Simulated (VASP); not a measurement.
All values below come from HSE06 screened hybrid, VASP's PBE PAW potentials (set 64) (plane waves; VASP 6.6.1).

Input for VASP

### POSCAR
```
HfS2
1
    3.6662300000     0.0000000000     0.0000000000
   -1.8331150000     3.1750480000     0.0000000000
    0.0000000000     0.0000000000     6.0997660000
Hf S
1 2
Direct
  0.0000000000   0.0000000000   0.0000000000
  0.6666670000   0.3333330000   0.7639500000
  0.3333330000   0.6666670000   0.2360500000
```

INCAR:
```
AEXX = 0.25
ALGO = Normal
EDIFF = 1E-6
ENCUT = 210
GGA = PE
HFSCREEN = 0.2
ISIF = 2
ISMEAR = 0
ISYM = 3
LASPH = T
LCHARG = F
LHFCALC = T
LMAXMIX = 6
LREAL = F
LWAVE = F
NELM = 100
PREC = Accurate
PRECFOCK = Fast
SIGMA = 0.01
SYSTEM = HfS2
```

File KPOINTS:
```
Automatic mesh
0
Gamma
7 7 4
0 0 0
```

POTCAR, in this order: Hf_pv S (PBE.64 set). Program: vasp_std.

**Question.** What will the output report for the number of irreducible k-points (NKPTS), largest plane-wave count, number of space-group operations, FFT grid (NGX, NGY, NGZ)?

**Answer.** 
```json
{
 "number of irreducible k-points (NKPTS)": "28",
 "largest_plane_wave_count": "506",
 "number_of_space_group_operations": "12",
 "FFT grid (NGX, NGY, NGZ)": "18 × 18 × 30"
}
```

The structure comes from a computed database's HfS2 entry; how it stands against other phases isn't given here. The cell was not relaxed at this level. The run is one of a series of settings (ENCUT = 210 against the base run), some of them coarse on purpose.
